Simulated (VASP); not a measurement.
**Cu5C2: single point with optB86b-vdW**

Cu5C2, a slab with vacuum:

```
Cu C
1.0
     2.55600    0.00000    0.00000
    -1.27800    2.21356    0.00000
     0.00000    0.00000   24.94800
Cu C
5 2
Cartesian
  0.0000 0.0000 6.5000
  0.0000 1.4757 8.5870
  1.2780 0.7379 10.6740
  0.0000 0.0000 12.7610
  0.0000 1.4757 14.8480
  0.0000 1.4757 18.4480
  1.2780 0.7379 18.4480
```

The cell was built by a generator and needn't be a form met in nature.

* Program: VASP 6.6.1
* Task: single point
* Functional: optB86b-vdW
* Potentials or basis: VASP PAW PBE potentials, release 64 (Cu, C)
* Cutoff: 520 eV
* k mesh: 12 × 12 × 1
* Occupations: fermi-dirac, width 0.05 eV
* Spin: no spin polarisation
* Further INCAR settings: ALGO = Normal; EDIFF = 1e-06; NBANDS = 40

The largest force is 0.123 eV/Å. The band gap on the k mesh is none (metal or under the smearing width).

Forces on the atoms (eV/Å):
```
Cu   0.000  0.000  0.123
Cu   0.000  0.000  0.028
Cu   0.000  0.000  0.003
Cu   0.000  0.000 -0.024
Cu   0.000  0.000 -0.068
C    0.000  0.000 -0.037
C    0.000  0.000 -0.025
```

Levels at points of the mesh, in eV from the Fermi level:
```
           k point  band 29  band 30  band 31  band 32  band 33  band 34  band 35  band 36
(0.00, 0.00, 0.00)    -1.91    -1.70    -1.70    -1.60    -1.60    -0.94    -0.21     3.24
(0.50, 0.00, 0.00)    -1.36    -0.30     0.54     1.10     1.40     1.57     1.73     4.15
```

Wall time 5.7 min on 1 thread of Intel(R) Xeon(R) Platinum 8559C (Emerald Rapids), on a shared host, peak memory 0.68 GiB.

Caveat: the PAW data sets were made with another functional, which shifts forces and pressure a little.
